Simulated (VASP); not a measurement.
Here is a VASP 6.6.1 calculation.

INCAR

```
PREC = Accurate
ENCUT = 520
EDIFF = 1E-6
ISMEAR = 0
SIGMA = 0.02
LREAL = False
LASPH = True
NELM = 100
ALGO = Fast
ISIF = 2
LWAVE = False
LCHARG = True
LDIPOL = True
IDIPOL = 3
DIPOL = 0.5 0.5 0.500
GGA = PE
IVDW = 12
LELF = True
LVHAR = True
LVACPOTAV = True
NBANDS = 27
```

Contents of KPOINTS:

```
regular mesh
0
Gamma
  9 9 1
```

File POSCAR:

```
Sc2CO2
1.0
    3.4178404105      0.0000000000      0.0000000000
   -1.7089202052      2.9018986486      0.0000000000
    0.0000000000      0.0000000000     34.0000000000
Sc C O
2 1 2
Direct
    0.3331263142      0.6662526284      0.5384547632
    0.6668736858      0.3337473716      0.4615452368
    0.0000000000      0.0000000000      0.5000000000
   -0.0027260308     -0.0054520616      0.5597708186
    0.0027260308      0.0054520616      0.4402291814
```

Potentials or basis: VASP PAW PBE potentials, release 64 (Sc_sv, C, O).

Launch:

```console
$ cat potpaw_PBE.64/Sc_sv/POTCAR potpaw_PBE.64/C/POTCAR potpaw_PBE.64/O/POTCAR > POTCAR
$ mpirun -np 1 vasp_std > vasp.out
```

Problem. Predict the ionisation potential of the upper face.

Solution. 5.16 eV.

Problem. What does it give for the largest force?

Solution. 0.064 eV/Å.

Problem. Estimate the band gap on the k mesh.

Solution. 2.04 eV, indirect (least direct gap 2.30 eV).

Problem. Predict the dispersion energy per atom.

Solution. -0.175 eV.

Forces on the atoms (eV/Å):
```
Sc   0.000  0.005 -0.013
Sc   0.000 -0.005  0.013
C    0.000  0.000  0.000
O    0.000 -0.003  0.064
O    0.000  0.003 -0.064
```

Cost: the PBE+D3(BJ) single point behind this (5 atoms in its input) took 8.3 min of wall time on one MPI rank of Intel Xeon 6975P-C (Granite Rapids). The host was shared with other jobs.
